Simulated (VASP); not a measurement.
Method: PBE GGA, VASP's PBE PAW potentials (set 64) (plane waves; VASP).

The input files of a VASP run:

File KPOINTS:
```
Automatic mesh
0
Gamma
3 3 1
0.5 0.5 0.5
```

**INCAR**
```
# general
SYSTEM =CdI2
PREC   =Accurate
ENCUT  =300
LREAL  =Auto
LASPH  =.TRUE.   # aspherical one-centre terms

# electronic loop
EDIFF  =1E-6
NELM   =100   # most electronic steps
ALGO   =Normal   # blocked Davidson
LMAXMIX=4   # l cut-off of mixed one-centre charges

# smearing
ISMEAR =0   # Gaussian
SIGMA  =0.05   # width (eV)

# functional
GGA    =PE

# ions
ISIF   =2

# output
LWAVE  =.FALSE.
LCHARG =.FALSE.
```

POSCAR:
```
CdI2
1
    4.3005770000     0.0000000000     0.0000000000
   -2.1502880000     3.7244090000     0.0000000000
    0.0000000000     0.0000000000    58.4442950000
Cd I
8 16
Direct
  0.0000000000   0.0000000000   0.5000000000
  0.0000000000   0.0000000000   0.7500000000
  0.0000000000   0.0000000000   0.2500000000
  0.3333330000   0.6666670000   0.3750000000
  0.6666670000   0.3333330000   0.6250000000
  0.0000000000   0.0000000000   0.0000000000
  0.3333330000   0.6666670000   0.1250000000
  0.6666670000   0.3333330000   0.8750000000
  0.0000000000   0.0000000000   0.5954000000
  0.0000000000   0.0000000000   0.4046000000
  0.6666670000   0.3333330000   0.9705000000
  0.3333330000   0.6666670000   0.0295000000
  0.6666670000   0.3333330000   0.3454000000
  0.3333330000   0.6666670000   0.6546000000
  0.0000000000   0.0000000000   0.1546000000
  0.0000000000   0.0000000000   0.8454000000
  0.3333330000   0.6666670000   0.7795000000
  0.6666670000   0.3333330000   0.2205000000
  0.3333330000   0.6666670000   0.5295000000
  0.6666670000   0.3333330000   0.4705000000
  0.3333330000   0.6666670000   0.9046000000
  0.6666670000   0.3333330000   0.0954000000
  0.6666670000   0.3333330000   0.7205000000
  0.3333330000   0.6666670000   0.2795000000
```

POTCAR, in this order: Cd I (PBE.64 set). Program: vasp_std.

The run wrote:

File OSZICAR:
```
       N       E                     dE             d eps       ncg     rms          rms(c)
DAV:   1     0.111388678888E+04    0.11139E+04   -0.65523E+04  1000   0.918E+02
DAV:   2     0.366579875443E+02   -0.10772E+04   -0.10515E+04  1168   0.247E+02
DAV:   3    -0.453557574438E+02   -0.82014E+02   -0.81334E+02  1136   0.674E+01
DAV:   4    -0.473934304815E+02   -0.20377E+01   -0.20345E+01  1136   0.106E+01
DAV:   5    -0.474259299880E+02   -0.32500E-01   -0.32487E-01  1104   0.150E+00    0.177E+01
DAV:   6    -0.448594354612E+02    0.25665E+01   -0.49579E+00  1064   0.891E+00    0.152E+01
DAV:   7    -0.447435481383E+02    0.11589E+00   -0.33508E+00  1048   0.454E+00    0.261E+00
DAV:   8    -0.446316538681E+02    0.11189E+00   -0.64509E-01  1036   0.311E+00    0.219E+00
DAV:   9    -0.446307595241E+02    0.89434E-03   -0.48277E-02  1088   0.624E-01    0.651E-01
DAV:  10    -0.446303355080E+02    0.42402E-03   -0.46919E-03  1060   0.178E-01    0.165E-01
DAV:  11    -0.446304185698E+02   -0.83062E-04   -0.45414E-04  1096   0.540E-02    0.743E-02
DAV:  12    -0.446304605563E+02   -0.41986E-04   -0.36658E-05  1120   0.202E-02    0.575E-02
DAV:  13    -0.446304664399E+02   -0.58837E-05   -0.10743E-05  1008   0.992E-03    0.210E-02
DAV:  14    -0.446304646960E+02    0.17439E-05   -0.11515E-06   656   0.435E-03    0.456E-03
DAV:  15    -0.446304645535E+02    0.14253E-06   -0.20067E-07   568   0.114E-03
   1 F= -.44630465E+02 E0= -.44630465E+02  d E =-.114899E-12
```

OUTCAR:
```
------------------------ aborting loop because EDIFF is reached ----------------------------------------
  FORCE on cell =-STRESS in cart. coord.  units (eV):
  Direction    XX          YY          ZZ          XY          YZ          ZX
  --------------------------------------------------------------------------------------
  Total        1.4273823      1.4273823      2.0927768      0.0000002      0.0000000     -0.0000000
  in kB        2.4430068      2.4430068      3.5818491      0.0000003      0.0000000     -0.0000000
  external PRESSURE =       2.8226209 kB  Pullay stress =       0.0000000 kB
  volume of cell :      936.11
      direct lattice vectors                 reciprocal lattice vectors
     4.300577000  0.000000000  0.000000000     0.232526938  0.134249456  0.000000000
    -2.150288000  3.724409000  0.000000000     0.000000000  0.268498975  0.000000000
     0.000000000  0.000000000 58.444295000     0.000000000  0.000000000  0.017110310
  FREE ENERGIE OF THE ION-ELECTRON SYSTEM (eV)
  ---------------------------------------------------
  free  energy   TOTEN  =       -44.6304645535 eV

  energy  without entropy=      -44.6304645535  energy(sigma->0) =      -44.63046455
```
(Selected blocks of OUTCAR.)

At this cut-off the stress carries a Pulay error, which pulls relaxed volumes low.

The structure comes from a computed database's CdI2 entry; how it stands against other phases isn't given here. The cell was not relaxed at this level. The k-mesh is coarse (spacing up to 0.56 per Å, 2π included), so the numbers may not be converged in it.
